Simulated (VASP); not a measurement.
Calculation: LDA (Ceperley-Alder, Perdew-Zunger), VASP's LDA PAW potentials (set 64) (plane waves; VASP).

The input files of a VASP run:

### KPOINTS
```
Automatic mesh
0
Gamma
7 7 7
0 0 0
```

### POSCAR
```
Mg2Sn
1.0
  0.0000000000   3.3199414884   3.3199414884
  3.3199414884   0.0000000000   3.3199414884
  3.3199414884   3.3199414884   0.0000000000
Mg Sn
2 1
Cartesian
  1.6599707442   1.6599707442   1.6599707442
  4.9799122326   4.9799122326   4.9799122326
  0.0000000000   3.3199414884   3.3199414884
```

INCAR:
```
ALGO=Normal
LMAXMIX=4   ! l cut-off of mixed one-centre charges
LREAL=F   ! projection in real space or not
LASPH=T   ! aspherical one-centre terms
IBRION=2
EDIFFG=-0.02   ! ionic stop
SIGMA=0.1   ! width (eV)
LCHARG=F
ENCUT=400   ! plane-wave cut-off (eV)
ISMEAR=1   ! Methfessel-Paxton
NSW=60
LWAVE=F
EDIFF=1E-6
NELM=100   ! most electronic steps
PREC=Accurate
SYSTEM=Mg2Sn
ISIF=3   ! ions, shape and volume
```

POTCAR, in this order: Mg Sn_d (LDA.64 set). Program: vasp_std.

### Question
What will the output report for the number of irreducible k-points (NKPTS), largest plane-wave count, number of space-group operations, FFT grid (NGX, NGY, NGZ)?

### Answer

The number of irreducible k-points (NKPTS) comes out as 20 and the largest plane-wave count is 1363. The number of space-group operations is 48. The FFT grid (NGX, NGY, NGZ) comes out as 32 × 32 × 32.

The structure comes from a computed database's Mg2Sn entry (Fm-3m); how it stands against other phases isn't given here. This run relaxes it. Symmetry was kept, so distortions that lower it aren't found. The start is the result of an earlier pass.
